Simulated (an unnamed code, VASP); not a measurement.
# Cu4H: VASP beside the unnamed code, part 2 of 2

One calculation is typed for both programs; each brings its own data sets. How far apart do they land? The structure shown is the start of the unnamed-code relaxation below; VASP solves that cell, so the two are compared at the walk's first step.

VASP 6.6.1 and the unnamed code.

So far. Step 3 (VASP: single point, PBE, start cell, pair 1): The run ends at a pressure of 2.02 GPa, with forces up to 1.1 eV/Å.

**6. VASP: single point, PBE, start cell, pair 2**

Level of this step: PBE; plane waves and PAW (Cu, H) (VASP).

The same cell, functional, mesh and smearing now go to VASP, with its own data sets.

INCAR reads:

```
SYSTEM = Cu8H
PREC = Accurate
ENCUT = 520
EDIFF = 1E-06
NELM = 120
ISMEAR = 1
SIGMA = 0.15
LREAL = .FALSE.
ALGO = Normal
GGA = PE
NBANDS = 55
LASPH = .TRUE.
LORBIT = 11
LWAVE = .FALSE.
LCHARG = .FALSE.
ISIF = 2
LDIPOL = .TRUE.
IDIPOL = 3
DIPOL = 0.5 0.5 0.507
LVHAR = .TRUE.
GGA_COMPAT = .FALSE.
NELMDL = -8
KPAR = 4
```

POSCAR reads:

```
Cu8H
1.0
    5.1322944113      0.0000000000      0.0000000000
    1.2830736028      2.2223446645      0.0000000000
    0.0000000000      0.0000000000     21.8669573316
Cu H
8 1
Direct
    0.0000000000      0.9999998902      0.3428959908
    0.4999996827      0.0000002075      0.3428959908
    0.1666668065      0.3333330837      0.4387139854
    0.6666664892      0.3333334010      0.4387139854
    0.8333322913      0.6666675989      0.5345319800
    0.3333326086      0.6666672816      0.5345319800
    0.0000000000      0.9999998902      0.6303500204
    0.4999996827      0.0000002075      0.6303500204
    0.1666668065      0.3333330837      0.6571039940
```

KPOINTS reads:

```
Automatic mesh
0
Gamma
6 12 1
0 0 0
```

The projector-augmented-wave data sets are Cu and H (PBE family, release 64).

Command:

```
$ mpirun -np 4 vasp_std
```

Numbers of over 12 decimals in the logs are rounded to 6 here.

The log of the run:

```text
[banner, memory and clock lines left out]
running    4 mpi-ranks, on    1 nodes
[...]
LDA part: xc-table for (Slater+PW92), standard interpolation
 POSCAR, INCAR and KPOINTS ok, starting setup
[...]
entering main loop
       N       E                     dE             d eps       ncg     rms          rms(c)
DAV:   1     0.801887855113E+03    0.80189E+03   -0.38278E+04  2750   0.206E+03
DAV:   2     0.561003584909E+02   -0.74579E+03   -0.72318E+03  2750   0.427E+02
DAV:   3    -0.348446488416E+02   -0.90945E+02   -0.86127E+02  3060   0.202E+02
DAV:   4    -0.384860205083E+02   -0.36414E+01   -0.36123E+01  3174   0.538E+01
[...]
DAV:  31    -0.312958322015E+02   -0.11192E-04   -0.95506E-07  1847   0.135E-02    0.483E-04
DAV:  32    -0.312958343929E+02   -0.21914E-05   -0.52298E-07  1925   0.733E-03    0.597E-04
DAV:  33    -0.312958349874E+02   -0.59450E-06   -0.12110E-07  1815   0.565E-03
   1 F= -.31295835E+02 E0= -.31293574E+02  d E =-.678357E-02
```

Parts of OUTCAR (step 6):

```text
  Total        0.2684916      0.6637106      0.8385960      0.3422711      0.0312783     -0.0541748
  in kB        1.7247651      4.2636152      5.3870627      2.1987180      0.2009289     -0.3480137
  external PRESSURE =       3.7918144 kB  Pullay stress =       0.0000000 kB

 POSITION                                       TOTAL-FORCE (eV/Angst)
 -----------------------------------------------------------------------------------
      1.28307      2.22234      7.49809        -0.023446      0.013537      0.023526
      2.56615      0.00000      7.49809         0.028315     -0.016348      0.038745
      1.28307      0.74078      9.59334        -0.015994      0.009234      0.077795
      3.84922      0.74078      9.59334         0.012257     -0.007077     -0.027374
      5.13229      1.48157     11.68859        -0.100385      0.057957      0.003179
      2.56614      1.48156     11.68859         0.112446     -0.064921     -0.404203
      1.28307      2.22234     13.78384        -0.701403      0.404955     -0.433145
      2.56615      0.00000     13.78384         0.712058     -0.411106     -0.441989
      1.28307      0.74078     14.36886        -0.023848      0.013769      1.163468
 -----------------------------------------------------------------------------------
    total drift:                                0.000151      0.000236      0.000510

  FREE ENERGIE OF THE ION-ELECTRON SYSTEM (eV)
  ---------------------------------------------------
  free  energy   TOTEN  =       -31.2958349874 eV

  energy  without entropy=      -31.2890514154  energy(sigma->0) =      -31.29357380

[... 3 further parts left out ...]
[key lines of the parts left out:]
E-fermi :   0.0914
```

The run ends at a pressure of 0.38 GPa, with forces up to 1.2 eV/Å.

**7. Comparison**

What differs besides the data sets and the points named for the pairs above, as far as they apply: the data sets hold 153 valence electrons in the unnamed code (on its PAW soft_1 files) and 89 in VASP. Total energies have different zeros and are not compared.

Forces (eV/Å; atoms numbered as in POSCAR):

| atom | unnamed code x, y, z | VASP x, y, z |
| --- | --- | --- |
| Cu1 | -0.024, 0.014, 0.046 | -0.023, 0.014, 0.024 |
| Cu2 | 0.028, -0.016, 0.060 | 0.028, -0.016, 0.039 |
| Cu3 | -0.017, 0.010, 0.080 | -0.016, 0.009, 0.078 |
| Cu4 | 0.013, -0.008, -0.025 | 0.012, -0.007, -0.027 |
| Cu5 | -0.100, 0.058, 0.002 | -0.100, 0.058, 0.003 |
| Cu6 | 0.112, -0.065, -0.408 | 0.112, -0.065, -0.404 |
| Cu7 | -0.692, 0.399, -0.444 | -0.701, 0.405, -0.433 |
| Cu8 | 0.700, -0.404, -0.457 | 0.712, -0.411, -0.442 |
| H9 | -0.021, 0.012, 1.145 | -0.024, 0.014, 1.163 |

The forces differ by 8.6 meV/Å r.m.s., which is 2.5 % of the r.m.s. force of 0.348 eV/Å (both taken over all components). Where the cell holds vacuum, a pressure given here is an average over it and none of the material.

**8. The unnamed code: relaxation, PBE**

The two programs are compared at the cell with which this relaxation starts, whose forces are those of its first step. This pair takes another composition, Cu16H, with 17 atoms.

The structure compared here is the start of the unnamed-code relaxation; VASP solves that cell, so the two are compared at the walk's first step.

input.yaml reads:

```yaml
crystal:
  lattice:
    - [5.1322944113, 0.0, 0.0]
    - [2.5661472057, 4.4446893291, 0.0]
    - [0.0, 0.0, 21.8669573316]
  atoms:
    - { symbol: Cu, position: [0.0, 0.0, 0.342896] }
    - { symbol: Cu, position: [0.5, 0.0, 0.342896] }
    - { symbol: Cu, position: [0.0, 0.5, 0.342896] }
    - { symbol: Cu, position: [0.5, 0.5, 0.342896] }
    - { symbol: Cu, position: [0.166667, 0.166667, 0.438714] }
    - { symbol: Cu, position: [0.666667, 0.166667, 0.438714] }
    - { symbol: Cu, position: [0.166667, 0.666667, 0.438714] }
    - { symbol: Cu, position: [0.666667, 0.666667, 0.438714] }
    - { symbol: Cu, position: [0.833333, 0.333333, 0.534532] }
    - { symbol: Cu, position: [0.333333, 0.333333, 0.534532] }
    - { symbol: Cu, position: [0.833333, 0.833333, 0.534532] }
    - { symbol: Cu, position: [0.333333, 0.833333, 0.534532] }
    - { symbol: Cu, position: [0.0, 0.0, 0.63035] }
    - { symbol: Cu, position: [0.5, 0.0, 0.63035] }
    - { symbol: Cu, position: [0.0, 0.5, 0.63035] }
    - { symbol: Cu, position: [0.5, 0.5, 0.63035] }
    - { symbol: H, position: [0.166667, 0.166667, 0.657104] }
  periodic: [true, true, false]
kpoints:
  mp_grid: { grid: [6, 6, 1] }
hamiltonian:
  xc: pbe
  pseudopotentials: { kind: paw, paw: { folder: soft_1 } }
scf:
  occupations: { method: methfessel_paxton, width: 0.15 }
output:
  forces: true
  eigenvalues: true
relax:
  adjacent_minimum: "off"
  f_tol: 0.003
  max_steps: 120
  constraints: [{ sites: [0, 1, 2, 3, 4, 5, 6, 7] }]
```

Command:

```
$ dft run input.yaml --threads 8 --pin off --max-ram 20480MiB --backend cpu --events-out ev --progress --plain --runs-dir out
```

The log of the run:

```text
[...]
° read free of the cell's end (the report's vacuum.weakly_bound_levels)
--- Relaxed structure (6 steps of the walk, 6 accepted, 0 SCFs on fresh bases) ---
  F+E_penalty+E_count = -106015.19448627 eV   max|allowed force component| = 1.160e-3 eV/Å
  cell:  # Å, volume = 856.3773 Å³
    - [5.132290, -2.8867664332618784e-11, 0.0]
    - [2.566145, 4.444693, 0.0]
    - [0.0, 0.0, 37.541546]
  atoms:
    - { symbol: Cu, position: [4.299392663858284e-17, -8.035321805846267e-18, 0.199728] }
[...]
- { symbol: Cu, position: [0.500000, 0.5, 0.199728] }
    - { symbol: Cu, position: [0.166667, 0.166667, 0.255539] }
    - { symbol: Cu, position: [0.666667, 0.166667, 0.255539] }
    - { symbol: Cu, position: [0.166667, 0.666667, 0.255539] }
    - { symbol: Cu, position: [0.666667, 0.666667, 0.255539] }
[...]
- { symbol: Cu, position: [0.000310217, 0.000310217, 0.366579] }
    - { symbol: Cu, position: [0.499380, 0.000310217, 0.366579] }
    - { symbol: Cu, position: [0.000310217, 0.499380, 0.366579] }
    - { symbol: Cu, position: [0.500000, 0.5, 0.364306] }
    - { symbol: H, position: [0.166667, 0.166667, 0.390822] }
```

Run time: 1.8 min. Hardware: 8 threads of Intel Xeon at 2.70GHz, shared host; peak memory 4.3 GiB.

**9. VASP: single point, PBE, start cell, pair 3**

The same cell, functional, mesh and smearing now go to VASP, with its own data sets.

INCAR, as its differences from that of step 6:

```diff
@@ -1,2 +1,2 @@
-SYSTEM = Cu8H
+SYSTEM = Cu16H
 PREC = Accurate
@@ -10,3 +10,3 @@
 GGA = PE
-NBANDS = 55
+NBANDS = 109
 LASPH = .TRUE.
@@ -18,3 +18,3 @@
 IDIPOL = 3
-DIPOL = 0.5 0.5 0.507
+DIPOL = 0.5 0.5 0.497
 LVHAR = .TRUE.
```

POSCAR reads:

```
Cu16H
1.0
    5.1322944113      0.0000000000      0.0000000000
    2.5661472057      4.4446893291      0.0000000000
    0.0000000000      0.0000000000     21.8669573316
Cu H
16 1
Direct
    0.9999996217      0.0000000842      0.3428959908
    0.4999996695      0.0000000842      0.3428959908
    0.9999996217      0.5000001320      0.3428959908
    0.4999996376      0.5000001001      0.3428959908
    0.1666663043      0.1666667668      0.4387139854
    0.6666663202      0.1666667349      0.4387139854
    0.1666662724      0.6666667828      0.4387139854
    0.6666663202      0.6666667828      0.4387139854
    0.8333330029      0.3333334175      0.5345319800
    0.3333329550      0.3333334175      0.5345319800
    0.8333329710      0.8333334335      0.5345319800
    0.3333329550      0.8333334654      0.5345319800
    0.9999996217      0.0000000842      0.6303500204
    0.4999996695      0.0000000842      0.6303500204
    0.9999996217      0.5000001320      0.6303500204
    0.4999996376      0.5000001001      0.6303500204
    0.1666663043      0.1666667668      0.6571039940
```

KPOINTS reads:

```
Automatic mesh
0
Gamma
6 6 1
0 0 0
```

Command:

```
$ mpirun -np 4 vasp_std
```

The log of the run:

```text
[banner, memory and clock lines left out]
running    4 mpi-ranks, on    1 nodes
[...]
|                                                                             |
|               ----> ADVICE to this user running VASP <----                  |
|                                                                             |
|     You have a (more or less) 'large supercell' and for larger cells it     |
|     might be more efficient to use real-space projection operators.         |
|     Therefore, try LREAL= Auto in the INCAR file.                           |
|     Mind: For very accurate calculation, you might also keep the            |
|     reciprocal projection scheme (i.e. LREAL=.FALSE.).                      |
|                                                                             |

 LDA part: xc-table for (Slater+PW92), standard interpolation
 POSCAR, INCAR and KPOINTS ok, starting setup
[...]
entering main loop
       N       E                     dE             d eps       ncg     rms          rms(c)
DAV:   1     0.167977152134E+04    0.16798E+04   -0.75214E+04  1526   0.208E+03
DAV:   2     0.167778138078E+03   -0.15120E+04   -0.14574E+04  1526   0.449E+02
DAV:   3    -0.599489398751E+02   -0.22773E+03   -0.20882E+03  1583   0.222E+02
DAV:   4    -0.727133936817E+02   -0.12764E+02   -0.12434E+02  1748   0.721E+01
[...]
DAV:  34    -0.592758613767E+02   -0.14682E-05   -0.12703E-07   951   0.318E-03    0.548E-04
DAV:  35    -0.592758624050E+02   -0.10283E-05   -0.72545E-08   928   0.242E-03    0.242E-04
DAV:  36    -0.592758624891E+02   -0.84092E-07   -0.24144E-08   949   0.142E-03
   1 F= -.59275862E+02 E0= -.59272692E+02  d E =-.951086E-02
```

OUTCAR, selected parts (step 9):

```text
  Total       -1.4047461     -1.4047410     -0.8709324     -0.0000000      0.0000000      0.0000000
  in kB       -4.5119791     -4.5119628     -2.7973945     -0.0000000      0.0000000      0.0000000
  external PRESSURE =      -3.9404454 kB  Pullay stress =       0.0000000 kB

 POSITION                                       TOTAL-FORCE (eV/Angst)
 -----------------------------------------------------------------------------------
      5.13229      0.00000      7.49809        -0.003314     -0.001913      0.062007
      2.56615      0.00000      7.49809         0.003314     -0.001913      0.062007
      6.41537      2.22235      7.49809         0.000000      0.003827      0.062007
      3.84922      2.22235      7.49809         0.000000     -0.000000      0.076793
      1.28307      0.74078      9.59334         0.000000      0.000000      0.109008
      3.84922      0.74078      9.59334        -0.000000     -0.014863      0.007034
      2.56615      2.96313      9.59334        -0.012872      0.007432      0.007034
      5.13229      2.96313      9.59334         0.012872      0.007432      0.007034
      5.13229      1.48156     11.68859        -0.091823      0.053014     -0.191632
      2.56615      1.48156     11.68859         0.091823      0.053014     -0.191632
      6.41537      3.70391     11.68859         0.000000     -0.000000      0.186526
      3.84922      3.70391     11.68859        -0.000000     -0.106027     -0.191632
      5.13229      0.00000     13.78384        -0.719078     -0.415159     -0.318965
      2.56615      0.00000     13.78384         0.719078     -0.415159     -0.318965
[...]
-----------------------------------------------------------------------------------
    total drift:                                0.000009     -0.002675     -0.000250

  FREE ENERGIE OF THE ION-ELECTRON SYSTEM (eV)
  ---------------------------------------------------
  free  energy   TOTEN  =       -59.2758624891 eV

  energy  without entropy=      -59.2663516313  energy(sigma->0) =      -59.27269220

[... 3 further parts left out ...]
[key lines of the parts left out:]
E-fermi :   0.0730
```

The run ends at a pressure of -0.39 GPa, with forces up to 1.2 eV/Å.

**10. Side by side**

What differs besides the data sets and the points named for the pairs above, as far as they apply: the data sets hold 305 valence electrons in the unnamed code (on its PAW soft_1 files) and 177 in VASP. Total energies have different zeros and are not compared.

Forces on 9 of the 17 atoms, those with the largest forces and the largest differences (eV/Å; atoms numbered as in POSCAR):

| atom | unnamed code x, y, z | VASP x, y, z |
| --- | --- | --- |
| Cu1 | -0.003, -0.002, 0.086 | -0.003, -0.002, 0.062 |
| Cu2 | 0.003, -0.002, 0.086 | 0.003, -0.002, 0.062 |
| Cu10 | 0.092, 0.053, -0.194 | 0.092, 0.053, -0.192 |
| Cu12 | 0.000, -0.106, -0.194 | 0.000, -0.106, -0.192 |
| Cu13 | -0.706, -0.408, -0.335 | -0.719, -0.415, -0.319 |
| Cu14 | 0.706, -0.408, -0.335 | 0.719, -0.415, -0.319 |
| Cu15 | 0.000, 0.815, -0.335 | 0.000, 0.830, -0.319 |
| Cu16 | 0.000, 0.000, -0.237 | 0.000, 0.000, -0.213 |
| H17 | 0.000, 0.000, 1.144 | 0.000, 0.000, 1.165 |

The forces differ by 9.6 meV/Å r.m.s., which is 3.4 % of the r.m.s. force of 0.280 eV/Å (both taken over all components). Where the cell holds vacuum, a pressure given here is an average over it and none of the material.

**11. Outcome**

```yaml
r_m_s_force_difference_single_point_pbe_start_cell_pair_1: 1.9 % of the r.m.s. force
r_m_s_force_difference_single_point_pbe_start_cell_pair_2: 2.5 % of the r.m.s. force
r_m_s_force_difference_single_point_pbe_start_cell_pair_3: 3.4 % of the r.m.s. force
```

**Reading.** The r.m.s. force difference is 3.4 % of the r.m.s. force (single point, PBE, start cell, pair 3), beyond the 3 % picked in this series as the mark of a large difference. The data sets hold unlike numbers of valence electrons (77 in the unnamed code and 45 in VASP, 153 in the unnamed code and 89 in VASP and 305 in the unnamed code and 177 in VASP), so part of the differences may come from the potentials. 3 further pairs of this series are not shown here. Such differences can come from data sets, numerical settings and the points named under the comparisons, not from the functional's error against experiment.

[Lines on the potential files, build, host, timing and source positions are cut from VASP's logs without a mark.]

[Logs are printed without paths, hosts, clocks, repeated set-up lines and the standing remarks that a program may print on its own settings, such as how far it seeks lower states.]

[Hosts, paths, dates, database ids (printed as entryN), source tags and the programs' standing remarks are cut or masked in the printed files.]

[VASP runs that did not converge can be left out without a line of their own.]
